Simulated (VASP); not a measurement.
# SrHI (P1) in VASP: relaxation of cell and atoms with r2SCAN

Aim: the relaxation of cell and atoms of SrHI with r2SCAN.

Everything below comes from runs of VASP 6.6.1. Logs are shortened: lines on timing, memory, paths and dates and some standing lists are left out, and cuts for length are marked.

### 1 The cell of the first run

The typed cell holds 6 atoms: a = 4.622 Å, b = 4.314 Å, c = 8.695 Å, α = 88.41°, β = 94.19°, γ = 87.54°.

### 2 Relaxation of cell and atoms, r2SCAN, target pressure 20 GPa, at which the enthalpy is minimised

File POSCAR:

```
SrHI
1.0
    4.6174616000      0.0971916400     -0.1674475000
    0.0971916400      4.3127266100      0.0629083700
   -0.3237086800      0.1216132200      8.6883595500
Sr H I
2 2 2
Direct
    0.0381610000      0.4640140000      0.1951300000
    0.4914970000      0.0294190000      0.8049690000
    0.0366140000      0.0425400000      0.9924770000
    0.5085290000      0.4682440000      0.0003360000
    0.0371300000      0.5403520000      0.7027300000
    0.4918900000      0.0016030000      0.2972330000
```

File INCAR.step1:

```
SYSTEM = SrHI
PREC = Accurate
ENCUT = 600
ISMEAR = -1
SIGMA = 0.1
LREAL = .FALSE.
LASPH = .TRUE.
NELM = 100
GGA = PE
ALGO = Normal
EDIFF = 1E-4
LWAVE = .TRUE.
LCHARG = .FALSE.
```

File INCAR.step2:

```
SYSTEM = SrHI
PREC = Accurate
ENCUT = 600
EDIFF = 1E-6
ISMEAR = -1
SIGMA = 0.1
LREAL = .FALSE.
LASPH = .TRUE.
NELM = 100
ALGO = Normal
ISIF = 3
LWAVE = .FALSE.
LCHARG = .FALSE.
METAGGA = R2SCAN
LMIXTAU = .TRUE.
IBRION = 2
NSW = 100
EDIFFG = -0.01
PSTRESS = 200.0
ISTART = 1
```

File KPOINTS:

```
Automatic mesh
0
Gamma
  4 4 2
  0.5 0 0.5
```

Potentials or basis: VASP PAW PBE potentials, release 64 (Sr_sv, H, I).

Run with:

```sh
$ cat potpaw_PBE.64/Sr_sv/POTCAR potpaw_PBE.64/H/POTCAR potpaw_PBE.64/I/POTCAR > POTCAR
$ cp INCAR.step1 INCAR
$ mpirun -np 1 vasp_std > vasp.out
$ cp INCAR.step2 INCAR
$ mpirun -np 1 vasp_std > vasp.out
```

OUTCAR:

```text
SYSTEM = SrHI
   PREC = Accurate
   ENCUT = 600
   EDIFF = 1E-6
   ISMEAR = -1
   LREAL = .FALSE.
   LASPH = .TRUE.
   NELM = 100
   ISIF = 3
   METAGGA = R2SCAN
   IBRION = 2
   NSW = 100
   EDIFFG = -0.01
   PSTRESS = 200.0
   ISTART = 1

 ion  position               nearest neighbor table
   1  0.038  0.464  0.195-   3 2.57   4 2.85   4 2.87   6 2.90   6 3.29   6 3.44   6 3.53   5 4.28
                             2 4.52   2 4.57   2 4.65   2 4.78
   2  0.491  0.029  0.805-   4 2.58   3 2.75   3 2.90   4 2.91   5 3.05   5 3.14   5 3.40   5 3.56
                             6 4.28   1 4.52   1 4.57   1 4.65   1 4.78
   3  0.037  0.043  0.992-   1 2.57   2 2.75   2 2.90
   4  0.509  0.468  0.000-   2 2.58   1 2.85   1 2.87   2 2.91
   5  0.037  0.540  0.703-   2 3.05   2 3.14   2 3.40   2 3.56   1 4.28
   6  0.492  0.002  0.297-   1 2.90   1 3.29   1 3.44   1 3.53   2 4.28

  LATTYP: Found a triclinic cell.
 ALAT       =     6.1851951805
 B/A-ratio  =     0.6975172443
 C/A-ratio  =     1.6395697717
 COS(alpha) =     0.0041641561
 COS(beta)  =     0.3902524250
 COS(gamma) =     0.6653862146

  Lattice vectors:

 A1 = (   4.5202699600,  -4.2155349700,  -0.2303558700)
 A2 = (  -0.0971916400,  -4.3127266100,  -0.0629083700)
 A3 = (   4.9411702800,  -0.0244215800,  -8.8558070500)

Analysis of symmetry for initial positions (statically):
=====================================================================
 Subroutine PRICEL returns:
 Original cell was already a primitive cell.

 Routine SETGRP: Setting up the symmetry group for a
 triclinic supercell.

 Subroutine GETGRP returns: Found  1 space group operations
 (whereof  1 operations were pure point group operations)
 out of a pool of  2 trial point group operations.

The static configuration has the point symmetry C_1 .

Analysis of symmetry for dynamics (positions and initial velocities):
=====================================================================
 Subroutine PRICEL returns:
 Original cell was already a primitive cell.

 Routine SETGRP: Setting up the symmetry group for a
 triclinic supercell.

 Subroutine GETGRP returns: Found  1 space group operations
 (whereof  1 operations were pure point group operations)
 out of a pool of  2 trial point group operations.

The dynamic configuration has the point symmetry C_1 .

 Subroutine INISYM returns: Found  1 space group operations
 (whereof  1 operations are pure point group operations),
 and found     1 'primitive' translations

----------------------------------------------------------------------------------------

                                     Primitive cell
[... 83 lines left out ...]
   ICHARG =      0    charge: 1-file 2-atom 10-const
   ISPIN  =      1    spin polarized calculation?
   LNONCOLLINEAR =      F non collinear calculations
   LSORBIT =      F    spin-orbit coupling
   LASPH  =      T    aspherical Exc in radial PAW
   ENCUT  =  600.0 eV  44.10 Ry    6.64 a.u.   9.23  8.62 17.37*2*pi/ulx,y,z
   NELM   =    100;   NELMIN=  2; NELMDL=  0     # of ELM steps
   EDIFF  = 0.1E-05   stopping-criterion for ELM
   LREAL  =      F    real-space projection
   EDIFFG = -.1E-01   stopping-criterion for IOM
   NSW    =    100    number of steps for IOM
   IBRION =      2    ionic relax: 0-MD 1-quasi-New 2-CG
   NFREE  =      1    steps in history (QN), initial steepest desc. (CG)
   ISIF   =      3    stress and relaxation
   ISYM   =      2    0-nonsym 1-usesym 2-fastsym
   POTIM  = 0.5000    time-step for ionic-motion
   TEBEG  =    0.0;   TEEND  =   0.0 temperature during run
   PSTRESS=  200.0 pullay stress
   NELECT =      36.0000    total number of electrons
   NUPDOWN=      -1.0000    fix difference up-down
   EMIN   =  10.00;   EMAX   =-10.00  energy-range for DOS
   EFERMI =   0.00;   METHOD = LEGACY
   ISMEAR =    -1;   SIGMA  =   0.10  broadening in eV -4-tet -1-fermi 0-gaus
   EFERMI_NEDOS =   21; number of points for ismear=-14 and -15
   IALGO  =     38    algorithm
   IMIX   =      4    mixing-type and parameters
     AMIX     =   0.40;   BMIX     =  1.00
     AMIX_MAG =   1.60;   BMIX_MAG =  1.00
  volume/ion in A,a.u.               =      28.78       194.20
  Fermi-wavevector in a.u.,A,eV,Ry     =   0.970753  1.834457 12.821607  0.942361
  Thomas-Fermi vector in A             =   2.100914
   LORBIT       =      0    0 simple, 1 ext, 2 COOP (PROOUT), +10 PAW based schemes
   METAGGA = R2SCAN    functional components
   LHFCALC =     F    Hartree Fock is set to
   AEXX    =    0.0000 exact exchange contribution
   IVDW    =     0    specifies the selected vdW correction
   LEPSILON=     F    determine dielectric tensor
   LRPA    =     F    only Hartree local field effects (RPA)
 conjugate gradient relaxation of ions
 non-spin polarized calculation
  energy-cutoff  :      600.00
  volume of cell :      172.66
 maximum number of plane-waves:      5783
 NGX is ok and might be reduce to    40
   NGX = 19   NGY = 17   NGZ = 35

--------------------------------------- Ionic step        1  -------------------------------------------

 number of electron      36.0000001 magnetization

 Free energy of the ion-electron system (eV)
  ---------------------------------------------------
  ext. energy  EPLUGINS =         0.00000000
  ---------------------------------------------------
  free energy    TOTEN  =       -92.87011872 eV

  energy without entropy =      -92.87011854  energy(sigma->0) =      -92.87011863

 E-fermi :   3.3520     XC(G=0):  -8.4572

 val. band max:        1.7245353793   @ k =   0.1250   0.0000   0.2500
 cond. band min:       4.8698774210   @ k =   0.1250   0.0000   0.2500
 fundamental gap:      3.1453420417
 Fermi energy:         3.3519952267

 k-point     1 :       0.1250    0.0000    0.2500
  band No.  band energies     occupation
      1     -34.2034      2.00000
      2     -34.1072      2.00000
      3     -15.6942      2.00000
      4     -15.5964      2.00000
      5     -15.5512      2.00000
      6     -15.5356      2.00000
[... 510 lines left out ...]
  energy  without entropy=      -90.7301868649  energy(sigma->0) =      -90.73018759

  enthalpy is  TOTEN    =       -76.2551699621 eV   P V=       14.4750183432

[... ionic steps 4 to 19 ...]

--------------------------------------- Ionic step       20  -------------------------------------------

 number of electron      35.9999999 magnetization

------------------------ aborting loop because EDIFF is reached ----------------------------------------
[... 79 lines left out ...]
--------------------------------------- Ionic step       22  -------------------------------------------

 number of electron      35.9999999 magnetization

 Free energy of the ion-electron system (eV)
  ---------------------------------------------------
  ext. energy  EPLUGINS =         0.00000000
  ---------------------------------------------------
  free energy    TOTEN  =       -92.36570275 eV

  energy without entropy =      -92.36570271  energy(sigma->0) =      -92.36570273

 E-fermi :   6.8360     XC(G=0): -10.5949

 val. band max:        5.1349380673   @ k =  -0.1250  -0.0000   0.2500
 cond. band min:       8.5292017178   @ k =  -0.1250  -0.0000   0.2500
 fundamental gap:      3.3942636505
 Fermi energy:         6.8360230739

 k-point     1 :       0.1250    0.0000    0.2500
  band No.  band energies     occupation
      1     -29.6954      2.00000
      2     -29.6101      2.00000
      3     -11.5719      2.00000
      4     -11.4106      2.00000
      5     -11.2345      2.00000
      6     -11.1724      2.00000
[... 426 lines left out ...]
  energy  without entropy=      -92.3657027055  energy(sigma->0) =      -92.36570273

  enthalpy is  TOTEN    =       -78.5286015136 eV   P V=       13.8371012321

 reached required accuracy - stopping structural energy minimisation
```

OUTCAR.step1:

```text
SYSTEM = SrHI
   PREC = Accurate
   ENCUT = 600
   ISMEAR = -1
   LREAL = .FALSE.
   LASPH = .TRUE.
   NELM = 100
[... 631 lines left out ...]
      2.39351      2.06887     -0.05278         0.159267      0.207220     -0.075951
     -0.00352      2.41946      6.13335        -0.940247      0.157202     -1.055902
      2.17522      0.09087      2.50020         1.269068     -0.969008      1.128811
 -----------------------------------------------------------------------------------
    total drift:                                0.000211     -0.001025     -0.000352

  FREE ENERGIE OF THE ION-ELECTRON SYSTEM (eV)
  ---------------------------------------------------
  free  energy   TOTEN  =       -18.6575072659 eV

  energy  without entropy=      -18.6575060533  energy(sigma->0) =      -18.65750666
```

It took 71 min on 1 thread of Intel Xeon 6975P-C (Granite Rapids), shared host; peak memory 0.4 GiB.

What came out:

- Free energy: -92.3657 eV
- Relaxed volume: 18.47 Å³/atom
- Relaxed cell: a = 4.085 Å, b = 4.092 Å, c = 6.632 Å, α = 90.00°, β = 90.00°, γ = 90.00°
- Space group after relaxing (to 0.1 Å): P4/nmm (No. 129)
- Energy change on relaxing (the run minimises the enthalpy): +84.1 meV/atom
- Ionic steps: 22
- Pressure after relaxing: 20.0 GPa
- Largest force after relaxing: 0.006 eV/Å
- Band gap on the k mesh: 3.39 eV

Forces on the atoms (eV/Å):
```
Sr  -0.002  0.005 -0.002
Sr   0.001 -0.001  0.003
H   -0.003 -0.003  0.001
H    0.003  0.002  0.000
I   -0.001  0.001 -0.004
I    0.002 -0.004  0.002
```

The path:
```
step  energy change (eV)  largest force (eV/Å)  pressure (GPa)  volume (Å³)
   1              0.0000                2.4623            0.73       172.66
   2              5.0487                4.4116           44.74        99.59
   3              2.1399                3.4163           23.96       115.96
   4              1.4107                1.9497           24.71       108.81
   5              1.5757                2.0199           25.95       107.32
   6              0.0538                0.6831           15.50       116.26
   7              0.2489                0.8160           17.07       114.55
   8              0.5982                0.5162           20.15       110.73
   9              0.7475                0.4459           21.34       109.46
  10              0.5646                0.2336           20.20       110.58
  11              0.4490                0.2715           19.41       111.43
  12              0.5477                0.1049           20.31       110.52
  13              0.5636                0.0903           20.44       110.40
  14              0.4594                0.0430           19.67       111.22
  15              0.4859                0.0464           19.86       111.00
  16              0.5027                0.0309           19.99       110.87
  17              0.5124                0.0448           20.07       110.79
  18              0.4981                0.0230           19.96       110.90
  19              0.4924                0.0172           19.91       110.94
  20              0.5118                0.0143           20.05       110.79
  21              0.5080                0.0150           20.03       110.82
  22              0.5044                0.0059           19.99       110.85
```

Final structure:
```
CELL_PARAMETERS angstrom
4.08490 -0.00282 0.00251
0.00279 4.09189 -0.00623
-0.00377 0.00993 6.63161
ATOMIC_POSITIONS crystal
Sr 0.01723 0.50766 0.16288
Sr 0.51740 0.00765 0.83475
H 0.01756 0.00786 0.99879
H 0.51706 0.50754 0.99878
I 0.01737 0.50768 0.65314
I 0.51719 0.00779 0.34453
```

Levels at points of the mesh, in eV from the valence-band top:
```
           k point  band 16  band 17  band 18  band 19  band 20  band 21
(0.12, 0.00, 0.25)    -1.33    -1.03     0.00     3.40     4.27     4.56
```

Caveat: the cell is relaxed towards a set pressure, so the run minimises the enthalpy, not the energy; the volume moved by over 15 % at a fixed basis, so the end points are rough; the PAW data sets were made with another functional, which shifts forces and pressure a little; spin-orbit coupling is left out, which moves the levels of the heavy elements; a shifted mesh leaves out Γ, where band edges can lie. A k mesh can miss the band edges.
